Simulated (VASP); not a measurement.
A convergence study with VASP on Pt (space group Fm-3m): a few settings are varied, all else stays as given below, so the limit is that of these other settings.

```yaml
crystal:
  lattice:
    - [0.00000, 1.95412, 1.95412]
    - [1.95412, 0.00000, 1.95412]
    - [1.95412, 1.95412, 0.00000]
  atoms:
    - { symbol: Pt, position: [0.00000, 0.00000, 0.00000] }
```

Computed with PBEsol GGA, VASP's PBE PAW potentials (set 64) (plane waves; VASP). The last row used: 300 eV cut-off, 14×14×14 Γ-centred mesh, Gaussian smearing of 0.10 eV, potentials Pt.

```csv
setting,E (eV/atom),pressure (GPa),irreducible k-points
EDIFF = 1E-01,-6.9820,9.47,104
EDIFF = 1E-02,-6.9778,-0.58,104
EDIFF = 1E-03,-6.9777,0.86,104
EDIFF = 1E-04,-6.9777,0.93,104
EDIFF = 1E-05,-6.9777,0.96,104
EDIFF = 1E-06,-6.9777,0.96,104
EDIFF = 1E-07,-6.9777,0.96,104
EDIFF = 1E-08,-6.9777,0.96,104
EDIFF = 1E-10,-6.9777,0.96,104
```

At the two loosest thresholds the self-consistency cycle stops too early, and the pressures there (9.47 and -0.58 GPa) are artefacts of that, not properties of Pt. The energy settles sooner than the pressure, which holds at 0.96 GPa from EDIFF = 1E-05 on.

Left out are rungs that failed or repeat a setting and relaxations that didn't move; long series are thinned to 24 rows.

The structure is a typed Pt crystal (space group no. 225). The cell was not relaxed at this level.
